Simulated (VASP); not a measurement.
Method: r2SCAN meta-GGA, VASP's PBE PAW potentials (set 64) (plane waves; VASP 6.6.1).

The input files of a VASP run:

**KPOINTS**
```
K-points
0
Gamma
10 10 2
```

### INCAR
```
SYSTEM = TaS2
PREC = Accurate
ENCUT = 400
EDIFF = 1E-6
NELM = 100
ALGO = Normal
LREAL = .FALSE.
LASPH = .TRUE.
ISMEAR = 1
SIGMA = 0.1
METAGGA = R2SCAN
LMIXTAU = .TRUE.
LMAXMIX = 6
LWAVE = .FALSE.
LCHARG = .FALSE.
IBRION = 2
ISIF = 3
NSW = 60
EDIFFG = -0.02
```

POSCAR:
```
TaS2
1
    3.3374274735     0.0000000000     0.0000000000
   -1.6687137367     2.8902974523    -0.0000000000
    0.0000000000    -0.0000000000    17.5878214190
Ta S
2 4
Direct
  0.6666670000   0.3333330000   0.2500000000
  0.3333330000   0.6666670000   0.7500000000
  0.0000000000   0.0000000000   0.3382311721
  0.0000000000   0.0000000000   0.6617688279
  0.0000000000   0.0000000000   0.8382311721
  0.0000000000   0.0000000000   0.1617688279
```

POTCAR, in this order: Ta_pv S (PBE.64 set). Program: vasp_std.

Output of the run:

**OSZICAR**
```
       N       E                     dE             d eps       ncg     rms          rms(c)
DAV:   1     0.215449832747E+03    0.21545E+03   -0.20765E+04  1712   0.125E+03
DAV:   2    -0.127843649900E+03   -0.34329E+03   -0.33749E+03  1917   0.312E+02
DAV:   3    -0.149359274854E+03   -0.21516E+02   -0.21073E+02  1841   0.761E+01
DAV:   4    -0.149977488873E+03   -0.61821E+00   -0.61570E+00  1936   0.130E+01
DAV:   5    -0.149995065243E+03   -0.17576E-01   -0.17561E-01  1999   0.218E+00    0.285E+01
DAV:   6    -0.143311164395E+03    0.66839E+01   -0.14660E+01  1749   0.237E+01    0.166E+01
DAV:   7    -0.137888682322E+03    0.54225E+01   -0.28097E+00  1768   0.972E+00    0.343E+00
DAV:   8    -0.139759330805E+03   -0.18706E+01   -0.85164E-01  1849   0.666E+00    0.247E+00
DAV:   9    -0.138059613378E+03    0.16997E+01   -0.16116E-01  1662   0.342E+00    0.964E-01
DAV:  10    -0.137771934086E+03    0.28768E+00   -0.68117E-02  1690   0.204E+00    0.475E-01
DAV:  11    -0.136731952153E+03    0.10400E+01   -0.17489E-01  1650   0.311E+00    0.211E-01
DAV:  12    -0.136467267687E+03    0.26468E+00   -0.30055E-02  1706   0.146E+00    0.216E-01
DAV:  13    -0.136358701288E+03    0.10857E+00   -0.27351E-02  1653   0.134E+00    0.187E-01
DAV:  14    -0.136341890880E+03    0.16810E-01   -0.64484E-03  1688   0.637E-01    0.130E-01
DAV:  15    -0.136313645466E+03    0.28245E-01   -0.25248E-03  1674   0.366E-01    0.119E-01
DAV:  16    -0.136343197025E+03   -0.29552E-01   -0.16550E-02  1659   0.112E+00    0.195E-01
DAV:  17    -0.136214116248E+03    0.12908E+00   -0.17941E-01  1676   0.239E+00    0.508E-01
DAV:  18    -0.136242289726E+03   -0.28173E-01   -0.29159E-02  1682   0.108E+00    0.374E-01
DAV:  19    -0.136240966220E+03    0.13235E-02   -0.59266E-04  1989   0.135E-01    0.384E-01
DAV:  20    -0.136238575326E+03    0.23909E-02   -0.31580E-04  1662   0.138E-01    0.323E-01
DAV:  21    -0.136239822869E+03   -0.12475E-02   -0.91684E-04  1665   0.269E-01    0.455E-01
DAV:  22    -0.136232108113E+03    0.77148E-02   -0.41008E-03  1644   0.478E-01    0.273E-01
DAV:  23    -0.136207783778E+03    0.24324E-01   -0.26544E-02  1604   0.106E+00    0.210E-01
DAV:  24    -0.136212434651E+03   -0.46509E-02   -0.79120E-04  1720   0.180E-01    0.209E-01
DAV:  25    -0.136215438318E+03   -0.30037E-02   -0.21933E-04  1687   0.904E-02    0.215E-01
DAV:  26    -0.136217466692E+03   -0.20284E-02   -0.83188E-04  1668   0.174E-01    0.980E-02
DAV:  27    -0.136232100407E+03   -0.14634E-01   -0.91698E-03  1602   0.647E-01    0.142E-01
DAV:  28    -0.136224232467E+03    0.78679E-02   -0.27604E-03  1644   0.426E-01    0.135E-01
DAV:  29    -0.136220269625E+03    0.39628E-02   -0.12672E-03  1694   0.260E-01    0.137E-01
DAV:  30    -0.136216142029E+03    0.41276E-02   -0.15070E-03  1632   0.278E-01    0.125E-01
DAV:  31    -0.136221384848E+03   -0.52428E-02   -0.35192E-03  1626   0.384E-01    0.111E-01
DAV:  32    -0.136221421212E+03   -0.36364E-04   -0.79459E-05  1726   0.589E-02    0.105E-01
DAV:  33    -0.136221439496E+03   -0.18284E-04   -0.45619E-05  1641   0.433E-02    0.971E-02
DAV:  34    -0.136221460098E+03   -0.20602E-04   -0.11123E-05  1671   0.237E-02    0.820E-02
DAV:  35    -0.136221464084E+03   -0.39858E-05   -0.83385E-06  1537   0.186E-02    0.516E-02
DAV:  36    -0.136221463417E+03    0.66689E-06   -0.51417E-06  1567   0.183E-02
   1 F= -.13622146E+03 E0= -.13622067E+03  d E =-.136221E+03
       N       E                     dE             d eps       ncg     rms          rms(c)
DAV:   1    -0.136222564985E+03   -0.11009E-02   -0.44539E-02  1563   0.146E+00    0.223E-01
DAV:   2    -0.136220539023E+03    0.20260E-02   -0.40236E-03  1777   0.444E-01    0.126E-01
DAV:   3    -0.136221056576E+03   -0.51755E-03   -0.69352E-04  1719   0.167E-01    0.340E-02
DAV:   4    -0.136219849310E+03    0.12073E-02   -0.57405E-04  1629   0.163E-01    0.206E-02
DAV:   5    -0.136218583419E+03    0.12659E-02   -0.45008E-04  1596   0.170E-01    0.150E-02
DAV:   6    -0.136220637513E+03   -0.20541E-02   -0.59970E-04  1578   0.189E-01    0.761E-03
DAV:   7    -0.136221324847E+03   -0.68733E-03   -0.32240E-04  1682   0.113E-01    0.494E-03
DAV:   8    -0.136221381663E+03   -0.56816E-04   -0.32800E-05  1665   0.516E-02    0.434E-03
DAV:   9    -0.136221512264E+03   -0.13060E-03   -0.60233E-05  1668   0.483E-02    0.156E-03
DAV:  10    -0.136221546280E+03   -0.34016E-04   -0.21759E-05  1695   0.318E-02    0.152E-03
DAV:  11    -0.136221541327E+03    0.49530E-05   -0.21027E-06  1251   0.119E-02    0.127E-03
DAV:  12    -0.136221547469E+03   -0.61420E-05   -0.25016E-06  1363   0.118E-02    0.611E-04
DAV:  13    -0.136221546855E+03    0.61344E-06   -0.23538E-07  1025   0.412E-03
   2 F= -.13622155E+03 E0= -.13622071E+03  d E =-.834384E-04
       N       E                     dE             d eps       ncg     rms          rms(c)
DAV:   1    -0.136221790297E+03   -0.24283E-03   -0.67817E-03  1572   0.571E-01    0.855E-02
DAV:   2    -0.136221582025E+03    0.20827E-03   -0.50689E-04  1821   0.155E-01    0.468E-02
DAV:   3    -0.136221603472E+03   -0.21447E-04   -0.85419E-05  1787   0.534E-02    0.138E-02
DAV:   4    -0.136221507767E+03    0.95705E-04   -0.33247E-05  1650   0.389E-02    0.913E-03
DAV:   5    -0.136221567304E+03   -0.59537E-04   -0.18504E-05  1638   0.315E-02    0.588E-03
DAV:   6    -0.136221548737E+03    0.18567E-04   -0.78845E-06  1638   0.253E-02    0.262E-03
DAV:   7    -0.136221609953E+03   -0.61216E-04   -0.16070E-05  1641   0.271E-02    0.162E-03
DAV:   8    -0.136221611056E+03   -0.11032E-05   -0.18688E-06  1199   0.116E-02    0.110E-03
DAV:   9    -0.136221623632E+03   -0.12576E-04   -0.24999E-06  1286   0.108E-02    0.490E-04
DAV:  10    -0.136221624526E+03   -0.89402E-06   -0.36766E-06  1444   0.142E-02
   3 F= -.13622162E+03 E0= -.13622080E+03  d E =-.161110E-03
```

OUTCAR:
```
------------------------ aborting loop because EDIFF is reached ----------------------------------------
  FORCE on cell =-STRESS in cart. coord.  units (eV):
  Direction    XX          YY          ZZ          XY          YZ          ZX
  --------------------------------------------------------------------------------------
  Total        0.0912259      0.0912259     -0.0021476      0.0000000     -0.0000000      0.0000000
  in kB        0.8622678      0.8622681     -0.0202994      0.0000000     -0.0000000      0.0000000
  external PRESSURE =       0.5680788 kB  Pullay stress =       0.0000000 kB
  volume of cell :      169.51
      direct lattice vectors                 reciprocal lattice vectors
     3.337827871  0.000000000  0.000000000     0.299596036  0.172971824  0.000000000
    -1.668913935  2.890644207  0.000000000    -0.000000000  0.345943647  0.000000000
     0.000000000  0.000000000 17.568228590     0.000000000 -0.000000000  0.056920935
 POSITION                                       TOTAL-FORCE (eV/Angst)
 -----------------------------------------------------------------------------------
      1.66892      0.96355      4.39206         0.000000      0.000000      0.000000
     -0.00000      1.92710     13.17617        -0.000000     -0.000000      0.000000
     -0.00000      0.00000      5.94157        -0.000000     -0.000000      0.017582
      0.00000      0.00000     11.62666        -0.000000     -0.000000     -0.017582
      0.00000      0.00000     14.72568        -0.000000      0.000000      0.017582
     -0.00000      0.00000      2.84255        -0.000000     -0.000000     -0.017582
 -----------------------------------------------------------------------------------
    total drift:                               -0.001773      0.001023     -0.000551
  FREE ENERGIE OF THE ION-ELECTRON SYSTEM (eV)
  ---------------------------------------------------
  free  energy   TOTEN  =      -136.2216245265 eV

  energy  without entropy=     -136.2191486154  energy(sigma->0) =     -136.22079922

 reached required accuracy - stopping structural energy minimisation
```
(Selected blocks of OUTCAR.)

CONTCAR:
```
TaS2
   1.00000000000000
     3.3378278710139431    0.0000000000000069    0.0000000000000000
    -1.6689139354569595    2.8906442068903488    0.0000000000000000
     0.0000000000000000    0.0000000000000000   17.5682285901403503
  Ta              S
     2     4
Direct
     0.6666669999999968    0.3333330000000032    0.2500000000000000
     0.3333330000000032    0.6666669999999968    0.7500000000000000
     0.0000000000000000    0.0000000000000000    0.3381996488590821
     0.0000000000000000    0.0000000000000000    0.6618003511409178
     0.0000000000000000    0.0000000000000000    0.8381996488590822
     0.0000000000000000    0.0000000000000000    0.1618003511409179
```

The structure comes from a computed database's TaS2 entry (P6_3/mmc); how it stands against other phases isn't given here. This run relaxes it. Symmetry was kept, so distortions that lower it aren't found. The start is the result of an earlier pass.
